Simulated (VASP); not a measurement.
Method: revPBE GGA, VASP's PBE PAW potentials (set 64) (plane waves; VASP).

VASP ran on this input.

File KPOINTS:
```
k-points along high-symmetry lines
10
Line-mode
Reciprocal
  0.000000   0.000000   0.000000 ! GAMMA
  0.000000   0.500000   0.000000 ! M

  0.000000   0.500000   0.000000 ! M
 -0.333333   0.666667   0.000000 ! K

 -0.333333   0.666667   0.000000 ! K
  0.000000   0.000000   0.000000 ! GAMMA

  0.000000   0.000000   0.000000 ! GAMMA
  0.000000   0.000000   0.500000 ! A

  0.000000   0.000000   0.500000 ! A
  0.000000   0.500000   0.500000 ! L

  0.000000   0.500000   0.500000 ! L
 -0.333333   0.666667   0.500000 ! H

 -0.333333   0.666667   0.500000 ! H
  0.000000   0.000000   0.500000 ! A

  0.000000   0.500000   0.500000 ! L
  0.000000   0.500000   0.000000 ! M

 -0.333333   0.666667   0.500000 ! H
 -0.333333   0.666667   0.000000 ! K
```

### POSCAR
```
Hf
1
    1.6108555534    -2.7900836229     0.0000000000
    1.6108555534     2.7900836229    -0.0000000000
    0.0000000000     0.0000000000     5.0937547204
Hf
2
Direct
  0.3333330000   0.6666670000   0.2500000000
  0.6666670000   0.3333330000   0.7500000000
```

**INCAR**
```
SYSTEM  =  Hf
PREC  =  Accurate; ENCUT  =  520; LREAL  =  .FALSE.
LASPH  =  .TRUE.; ICHARG  =  11
EDIFF  =  1E-7; NELM  =  100; ALGO  =  Normal
LMAXMIX  =  6
ISMEAR  =  0; SIGMA  =  0.05
GGA  =  RE
LWAVE  =  .FALSE.; LCHARG  =  .FALSE.; LORBIT  =  11
```

POTCAR, in this order: Hf_pv (PBE.64 set). Program: vasp_std. Read from the step before: CHGCAR.

Output of the run:

**OUTCAR**
```
 ion  position               nearest neighbor table
   1  0.333  0.667  0.250-   2 3.15   2 3.15   2 3.15   2 3.15   2 3.15   2 3.15
   2  0.667  0.333  0.750-   1 3.15   1 3.15   1 3.15   1 3.15   1 3.15   1 3.15
  LATTYP: Found a hexagonal cell.
 ALAT       =     3.2217110728
 C/A-ratio  =     1.5810712399
 Subroutine PRICEL returns:
 Original cell was already a primitive cell.
 Subroutine GETGRP returns: Found 24 space group operations
The static configuration has the point symmetry D_3d.
 The point group associated with its full space group is D_6h.
The dynamic configuration has the point symmetry D_3d.
 Subroutine INISYM returns: Found 24 space group operations
   k-points           NKPTS =     90   k-points in BZ     NKDIM =     90   number of bands    NBANDS=     14
   number of dos      NEDOS =    301   number of ions     NIONS =      2
   total plane-waves  NPLWV =  23040
   dimension x,y,z NGX =    24 NGY =   24 NGZ =   40
   dimension x,y,z NGXF=    48 NGYF=   48 NGZF=   80
   ions per type =               2
   PREC   = accura    normal or accurate (medium, high low for compatibility)
   ISTART =      0    job   : 0-new  1-cont  2-samecut
   ICHARG =     11    charge: 1-file 2-atom 10-const
   ISPIN  =      1    spin polarized calculation?
   LNONCOLLINEAR =      F non collinear calculations
   LSORBIT =      F    spin-orbit coupling
   INIWAV =      1    electr: 0-lowe 1-rand  2-diag
   ENCUT  =  520.0 eV  38.22 Ry    6.18 a.u.   5.99  5.99  9.47*2*pi/ulx,y,z
   NELM   =    100;   NELMIN=  2; NELMDL= -5     # of ELM steps
   EDIFF  = 0.1E-06   stopping-criterion for ELM
   LREAL  =      F    real-space projection
   NLSPLINE    = F    spline interpolate recip. space projectors
   LMAXMIX     =    6 max onsite mixed and CHGCAR
   VOSKOWN=      0    Vosko Wilk Nusair interpolation
   EDIFFG = 0.1E-05   stopping-criterion for IOM
   NSW    =      0    number of steps for IOM
   NBLOCK =      1;   KBLOCK =      1    inner block; outer block
   IBRION =     -1    ionic relax: 0-MD 1-quasi-New 2-CG
   NFREE  =      0    steps in history (QN), initial steepest desc. (CG)
   ISIF   =      2    stress and relaxation
   ISYM   =      2    0-nonsym 1-usesym 2-fastsym
...
```

### OSZICAR
```
       N       E                     dE             d eps       ncg     rms          rms(c)
DAV:   1     0.509885363075E+02    0.50989E+02   -0.11862E+04  2536   0.135E+03
DAV:   2    -0.170228453786E+02   -0.68011E+02   -0.66338E+02  3138   0.272E+02
DAV:   3    -0.191745874129E+02   -0.21517E+01   -0.20990E+01  3404   0.321E+01
DAV:   4    -0.191973784508E+02   -0.22791E-01   -0.22741E-01  3042   0.409E+00
DAV:   5    -0.191978317605E+02   -0.45331E-03   -0.45315E-03  3492   0.443E-01
DAV:   6    -0.191978423225E+02   -0.10562E-04   -0.10562E-04  3266   0.584E-02
DAV:   7    -0.191978427586E+02   -0.43608E-06   -0.43588E-06  3316   0.844E-03
DAV:   8    -0.191978427796E+02   -0.21084E-07   -0.20530E-07  2890   0.161E-03
   1 F= -.19197843E+02 E0= -.19196292E+02  d E =-.310093E-02
```

File OUTCAR:
```
 val. band max:        4.9399323761   @ k =   0.0000   0.1111   0.0000

 cond. band min:       4.9926404049   @ k =  -0.1481   0.5741   0.5000



 k-point     1 :       0.0000    0.0000    0.0000
  band No.  band energies     occupation
      1     -26.2895      2.00000
      2     -25.6019      2.00000
      3     -25.6019      2.00000
      4     -25.4908      2.00000
      5     -25.4834      2.00000
      6     -25.4834      2.00000
      7      -2.4671      2.00000
      8       1.2053      2.00000
      9       5.3744      0.00000
     10       6.0253      0.00000
     11       6.0253      0.00000
     12       6.2991      0.00000
     13       6.8241      0.00000
     14       6.8241      0.00000

 k-point     2 :       0.0000    0.0556    0.0000
  band No.  band energies     occupation
      1     -26.2821      2.00000
      2     -25.6176      2.00000
      3     -25.6072      2.00000
      4     -25.5000      2.00000
      5     -25.4942      2.00000
      6     -25.4855      2.00000
      7      -2.3760      2.00000
      8       1.2958      2.00000
      9       5.2573      0.00000
     10       5.7481      0.00000
     11       6.1107      0.00000
     12       6.5176      0.00000
     13       6.7238      0.00000
     14       6.9053      0.00000

 k-point     3 :       0.0000    0.1111    0.0000
  band No.  band energies     occupation
      1     -26.2604      2.00000
      2     -25.6628      2.00000
      3     -25.6223      2.00000
      4     -25.5473      2.00000
      5     -25.5044      2.00000
      6     -25.4917      2.00000
      7      -2.1083      2.00000
      8       1.5555      2.00000
      9       4.9399      1.20885
     10       5.3115      0.00000
     11       6.3650      0.00000
     12       6.4316      0.00000
     13       6.8484      0.00000
     14       7.0310      0.00000

 k-point     4 :       0.0000    0.1667    0.0000
  band No.  band energies     occupation
      1     -26.2257      2.00000
...
```

The density is held fixed in this step, so its total energy and stress have no physical meaning. Unless said otherwise, spin-orbit coupling is left out, though it shifts the bands of the heavy elements here.

The crystal is elemental Hf in the hcp structure, a metal. The "val. band max" and "cond. band min" in the output are only the levels nearest the Fermi level at the sampled k-points, so their distance is no band gap. The Fermi level and occupations here come from the points of the path alone, not from a full mesh. It was relaxed first.
